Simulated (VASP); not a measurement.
Calculation: PBE GGA, VASP's PBE PAW potentials (set 64) (plane waves; VASP).

The input files of a VASP run:

### INCAR
```
ALGO=Normal
EDIFF=1E-6
ENCUT=400
GGA=PE
ISIF=2
ISMEAR=1
LASPH=.True.
LCHARG=.False.
LMAXMIX=4
LREAL=.False.
LWAVE=.False.
NELM=100
PREC=Single
SIGMA=0.1
SYSTEM=TiSe2
```

POSCAR:
```
TiSe2
1.0
  1.7700000000  -3.0657300000   0.0000000000
  1.7700000000   3.0657300000   0.0000000000
  0.0000000000   0.0000000000   6.0100000000
Ti Se
1 2
Direct
  0.0000000000   0.0000000000   0.0000000000
  0.3333330000   0.6666670000   0.2550000000
  0.6666670000   0.3333330000   0.7450000000
```

File KPOINTS:
```
K-points
0
gamma
 9 9 5
0 0 0
```

POTCAR, in this order: Ti_sv Se (PBE.64 set). Program: vasp_std.

What does the run give for the energy per atom (σ→0), pressure, band gap (on the k-mesh)?

```
Item                                                         Value
------------------------  ----------------------------------------
energy per atom (σ→0)                               -6.059 eV/atom
band gap (on the k-mesh)  none (metal, semimetal or under 0.01 eV)
pressure                                                 11.6 kbar
```

OSZICAR:
```
...
DAV:   9    -0.181756017175E+02    0.60765E-01   -0.51605E-01  1992   0.525E+00    0.449E-01
DAV:  10    -0.181769948825E+02   -0.13932E-02   -0.28679E-02  2000   0.130E+00    0.252E-01
DAV:  11    -0.181774808120E+02   -0.48593E-03   -0.24792E-02  2336   0.990E-01    0.224E-01
DAV:  12    -0.181765040735E+02    0.97674E-03   -0.59104E-03  2208   0.501E-01    0.436E-02
DAV:  13    -0.181765201211E+02   -0.16048E-04   -0.76517E-05  1752   0.735E-02    0.293E-02
DAV:  14    -0.181765035386E+02    0.16583E-04   -0.97519E-05  2440   0.620E-02    0.597E-03
DAV:  15    -0.181765041209E+02   -0.58228E-06   -0.22316E-06  1632   0.122E-02
   1 F= -.18176504E+02 E0= -.18176343E+02  d E =-.482933E-03
```

The compound is TiSe2 in the 1T layered structure. The cell was not relaxed at this level. The run is one of a series of settings (PREC = Single against the base run), some of them coarse on purpose.
